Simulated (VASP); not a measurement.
# SrZnAg (SrZnAg in the AlB2 type) (P-6m2) in VASP: vibrations by perturbation theory with PBE

Aim: the vibrations by perturbation theory of SrZnAg (SrZnAg in the AlB2 type) with PBE.

Program: VASP 6.6.1. These are calculated values, not measurements. Logs are shortened: lines on timing, memory, paths and dates and some standing lists are left out, and cuts for length are marked.

**1. The cell of the first run**

Symmetry: P-6m2, No. 187, hexagonal system. The conventional cell has a = 4.668 Å, b = 4.668 Å, c = 4.215 Å, α = 90.00°, β = 90.00°, γ = 120.00°. Within 4.7 Å of Sr (site symmetry -6m2) lie 6 Zn at 3.42 Å and 6 Ag at 3.42 Å and 8 Sr at 4.21 to 4.67 Å. Zn (site symmetry -6m2) has 3 Ag at 2.69 Å and 6 Sr at 3.42 Å within 3.6 Å. Ag (site symmetry -6m2) has 3 Zn at 2.69 Å and 6 Sr at 3.42 Å within 3.6 Å.

**2. Vibrations by perturbation theory, PBE**

INCAR

```
SYSTEM = SrZnAg
ALGO     = Fast           ! electronic algorithm
EDIFF    = 1E-8           ! SCF threshold, eV
ENCUT    = 520            ! plane-wave cutoff, eV
GGA      = PE             ! functional
IBRION   = 8              ! ionic algorithm
ISIF     = 2              ! what is computed and relaxed
ISMEAR   = 1              ! smearing method
LASPH    = .True.         ! aspherical terms in the spheres
LCHARG   = .True.         ! write CHGCAR
LREAL    = .False.        ! projectors in reciprocal space
LWAVE    = .False.        ! write WAVECAR
NBANDS   = 24             ! bands
NELM     = 60             ! most SCF steps
NSW      = 1              ! ionic steps
PREC     = Accurate       ! precision mode
SIGMA    = 0.2            ! smearing width, eV
```

KPOINTS

```
k-points
0
Gamma
  4 4 4
  0 0 0
```

POSCAR

```
SrZnAg
1.0
    4.6677008604     -0.0000029303      0.0000000000
   -2.3338478925      4.0423489875      0.0000000000
    0.0000000000      0.0000000000      4.2148242757
Sr Zn Ag
1 1 1
Direct
    0.0000000000      0.0000000000      0.0000000000
    0.3333333333      0.6666666667      0.5000000000
    0.6666666667      0.3333333333      0.5000000000
```

Potentials or basis: VASP PAW PBE potentials, release 64 (Sr_sv, Zn, Ag).

On the command line:

```sh
> cat potpaw_PBE.64/Sr_sv/POTCAR potpaw_PBE.64/Zn/POTCAR potpaw_PBE.64/Ag/POTCAR > POTCAR
> mpirun -np 1 vasp_std > vasp.out
```

OUTCAR:

```text
SYSTEM = SrZnAg
   EDIFF = 1E-8
   ENCUT = 520
   GGA = PE
   IBRION = 8
   ISIF = 2
   ISMEAR = 1
   LASPH = .True.
   LREAL = .False.
   NELM = 60
   NSW = 1
   PREC = Accurate

 ion  position               nearest neighbor table
   1  0.000  0.000  0.000-   2 3.42   3 3.42   2 3.42   3 3.42   2 3.42   2 3.42   3 3.42   3 3.42
                             3 3.42   3 3.42   2 3.42   2 3.42
   2  0.333  0.667  0.500-   3 2.69   3 2.69   3 2.69   1 3.42   1 3.42   1 3.42   1 3.42   1 3.42
                             1 3.42
   3  0.667  0.333  0.500-   2 2.69   2 2.69   2 2.69   1 3.42   1 3.42   1 3.42   1 3.42   1 3.42
                             1 3.42

  LATTYP: Found a hexagonal cell.
 ALAT       =     4.6677008604
 C/A-ratio  =     0.9029765192

  Lattice vectors:

 A1 = (   4.6677008604,  -0.0000029303,   0.0000000000)
 A2 = (  -2.3338478925,   4.0423489875,   0.0000000000)
 A3 = (   0.0000000000,   0.0000000000,   4.2148242757)

Analysis of symmetry for initial positions (statically):
=====================================================================
 Subroutine PRICEL returns:
 Original cell was already a primitive cell.

 Routine SETGRP: Setting up the symmetry group for a
 hexagonal supercell.

 Subroutine GETGRP returns: Found 12 space group operations
 (whereof 12 operations were pure point group operations)
 out of a pool of 24 trial point group operations.

The static configuration has the point symmetry D_3h.

Analysis of symmetry for dynamics (positions and initial velocities):
=====================================================================
 Subroutine PRICEL returns:
 Original cell was already a primitive cell.

 Routine SETGRP: Setting up the symmetry group for a
 hexagonal supercell.

 Subroutine GETGRP returns: Found 12 space group operations
 (whereof 12 operations were pure point group operations)
 out of a pool of 24 trial point group operations.

The dynamic configuration has the point symmetry D_3h.

 Subroutine INISYM returns: Found 12 space group operations
 (whereof 12 operations are pure point group operations),
 and found     1 'primitive' translations

----------------------------------------------------------------------------------------

                                     Primitive cell

  volume of cell :      79.5273

  direct lattice vectors                    reciprocal lattice vectors
     4.667700860 -0.000002930  0.000000000     0.214238314  0.123690369  0.000000000
    -2.333847893  4.042348987  0.000000000     0.000000155  0.247381007  0.000000000
     0.000000000  0.000000000  4.214824276     0.000000000  0.000000000  0.237257815

  length of vectors
     4.667700860  4.667700860  4.214824276     0.247381007  0.247381007  0.237257815

  position of ions in fractional coordinates (direct lattice)
     0.000000000  0.000000000  0.000000000
     0.333333333  0.666666667  0.500000000
     0.666666667  0.333333333  0.500000000

  ion indices of the primitive-cell ions
   primitive index   ion index
                 1           1
                 2           2
                 3           3

----------------------------------------------------------------------------------------

 KPOINTS: k-points

Automatic generation of k-mesh.
 Grid dimensions read from file:
 generate k-points for:    4    4    4

 Generating k-lattice:

[... 83 lines left out ...]
  volume of cell :       79.53
 maximum number of plane-waves:      2160
 NGX is ok and might be reduce to    36
   NGX = 17   NGY = 17   NGZ = 15

--------------------------------------- Ionic step        1  -------------------------------------------

 number of electron      33.0000009 magnetization

 Free energy of the ion-electron system (eV)
  ---------------------------------------------------
  ext. energy  EPLUGINS =         0.00000000
  ---------------------------------------------------
  free energy    TOTEN  =        -6.33576811 eV

  energy without entropy =       -6.31921817  energy(sigma->0) =       -6.33025146

 E-fermi :   3.3503     XC(G=0):  -9.5080

 val. band max:        3.3338540356   @ k =   0.5000   0.0000   0.5000
 cond. band min:       3.3816778144   @ k =   0.2500   0.0000   0.2500
 fundamental gap:      0.0478237787
 Fermi energy:         3.3502807026

 k-point     1 :       0.0000    0.0000    0.0000
  band No.  band energies     occupation
      1     -32.3992      2.00000
      2     -14.4020      2.00000
      3     -14.4020      2.00000
      4     -14.3575      2.00000
      5      -3.8988      2.00000
      6      -3.7432      2.00000
[... 313 lines left out ...]
     23       9.3096      0.00000
     24       9.8548      0.00000

------------------------ aborting loop because EDIFF is reached ----------------------------------------

  FORCE on cell =-STRESS in cart. coord.  units (eV):
  Direction    XX          YY          ZZ          XY          YZ          ZX
  --------------------------------------------------------------------------------------
  -------------------------------------------------------------------------------------
  Total        0.1650691      0.1650691     -0.0131218     -0.0000000      0.0000000      0.0000000
  in kB        3.3255254      3.3255254     -0.2643557     -0.0000000      0.0000000      0.0000000
  external PRESSURE =       2.1288983 kB  Pullay stress =       0.0000000 kB

 VOLUME and BASIS-vectors are now :
 -----------------------------------------------------------------------------
  energy-cutoff  :      520.00
  volume of cell :       79.53
      direct lattice vectors                 reciprocal lattice vectors
     4.667700860 -0.000002930  0.000000000     0.214238314  0.123690369  0.000000000
    -2.333847893  4.042348987  0.000000000     0.000000155  0.247381007  0.000000000
     0.000000000  0.000000000  4.214824276     0.000000000  0.000000000  0.237257815

 POSITION                                       TOTAL-FORCE (eV/Angst)
 -----------------------------------------------------------------------------------
      0.00000      0.00000      0.00000         0.000000     -0.000000      0.000000
      0.00000      2.69490      2.10741        -0.000000      0.000000      0.000000
      2.33385      1.34745      2.10741         0.000000     -0.000000      0.000000
 -----------------------------------------------------------------------------------
    total drift:                               -0.000000      0.000000     -0.000000

  FREE ENERGIE OF THE ION-ELECTRON SYSTEM (eV)
  ---------------------------------------------------
  free  energy   TOTEN  =        -6.3357681056 eV

  energy  without entropy=       -6.3192181665  energy(sigma->0) =       -6.33025146

[... ionic steps 2 to 9 ...]

--------------------------------------- Ionic step       10  -------------------------------------------

------------------------ aborting loop because EDIFF is reached ----------------------------------------

[... ionic steps 11 to 11 ...]

--------------------------------------- Ionic step       12  -------------------------------------------

 Free energy of the ion-electron system (eV)
  ---------------------------------------------------
  ---------------------------------------------------
  free energy    TOTEN  =        -0.30176877 eV

  energy without entropy =       -0.30176876

------------------------ aborting loop because EDIFF is reached ----------------------------------------

 INTERNAL STRAIN TENSOR  FOR ION    3  DIRECTION 3   (eV/Angst):
 -----------------------------------------------------------------------------
    -0.00633  0.00000  0.00000
    -0.00000 -0.00633  0.00000
    -0.00000  0.00000  0.01246

 INTERNAL STRAIN TENSOR FOR ION    3 for displacements in x,y,z  (eV/Angst):
          X           Y           Z          XY          YZ          ZX
  --------------------------------------------------------------------------------
  x     0.00000    -0.00000     0.00000     1.98420     0.00000     0.00000
  y     1.98420    -1.98420    -0.00000    -0.00000     0.00000     0.00000
  z     0.00000     0.00000     0.00000     0.00000    -0.00000    -0.00000

 SECOND DERIVATIVES (NOT SYMMETRIZED)
 ------------------------------------
               1X          1Y          1Z          2X          2Y          2Z          3X          3Y          3Z
  1X    -2.212736    0.000000    0.000000    1.149342   -0.000000    0.000000    1.063394   -0.000000    0.000000
  1Y     0.000000   -2.212736    0.000000   -0.000000    1.149342    0.000000   -0.000000    1.063394    0.000000
  1Z    -0.000000   -0.000000   -2.474488    0.000000   -0.000000    1.194906   -0.000000    0.000000    1.279582
  2X     1.147309   -0.000000    0.000000   -3.310666    0.000000    0.000000    2.163357   -0.000000    0.000000
  2Y    -0.000000    1.147309    0.000000    0.000000   -3.310666    0.000000   -0.000000    2.163357    0.000000
  2Z    -0.000000   -0.000000    1.251018   -0.000000    0.000000   -1.752956    0.000000    0.000000    0.501939
  3X     1.063850   -0.000000    0.000000    2.164462   -0.000000    0.000000   -3.228312    0.000000    0.000000
  3Y    -0.000000    1.063850    0.000000   -0.000000    2.164462    0.000000    0.000000   -3.228312    0.000000
  3Z    -0.000000   -0.000000    1.285101   -0.000000    0.000000    0.451518    0.000000    0.000000   -1.736619

 Eigenvectors and eigenvalues of the dynamical matrix
 ----------------------------------------------------

   1 f  =    4.110270 THz    25.825588 2PiTHz  137.103847 cm-1    16.998703 meV
             X         Y         Z           dx          dy          dz
      0.000000  0.000000  0.000000    -0.158767    0.045371   -0.000000
      0.000002  2.694898  2.107412     0.812178   -0.232095   -0.000000
      2.333851  1.347448  2.107412    -0.489552    0.139899    0.000000
[... 43 lines left out ...]
   9 f/i=    0.039621 THz     0.248948 2PiTHz    1.321623 cm-1     0.163860 meV
             X         Y         Z           dx          dy          dz
      0.000000  0.000000  0.000000     0.000000   -0.000000   -0.582704
      0.000002  2.694898  2.107412     0.000000   -0.000000   -0.488584
      2.333851  1.347448  2.107412     0.000000   -0.000000   -0.649416

--------------------------------------------------------------------------------------------------------

 ELASTIC MODULI CONTR FROM IONIC RELAXATION (kBar)
 Direction    XX          YY          ZZ          XY          YZ          ZX
 --------------------------------------------------------------------------------
 XX         -33.6327     33.6327      0.0000      0.0000      0.0000     -0.0000
 YY          33.6327    -33.6327     -0.0000      0.0000     -0.0000      0.0000
 ZZ           0.0000     -0.0000     -0.0000     -0.0000      0.0000      0.0000
 XY           0.0000      0.0000     -0.0000    -33.6327     -0.0000     -0.0000
 YZ           0.0000     -0.0000      0.0000     -0.0000     -0.0000      0.0000
 ZX          -0.0000      0.0000      0.0000     -0.0000      0.0000     -0.0000
 --------------------------------------------------------------------------------
```

It took 9.3 min on 1 thread of Intel Xeon Platinum 8488C (Sapphire Rapids), shared host; peak memory 0.37 GiB.

Results:

* Highest phonon frequency at Γ: 137 cm⁻¹

Phonon frequencies in cm⁻¹ (negative: imaginary):
```tsv
q point	frequencies
(0.000, 0.000, 0.000)	-1 0 0 84 100 100 111 137 137
```

Caveat: the k points lie up to 0.39 Å⁻¹ apart.
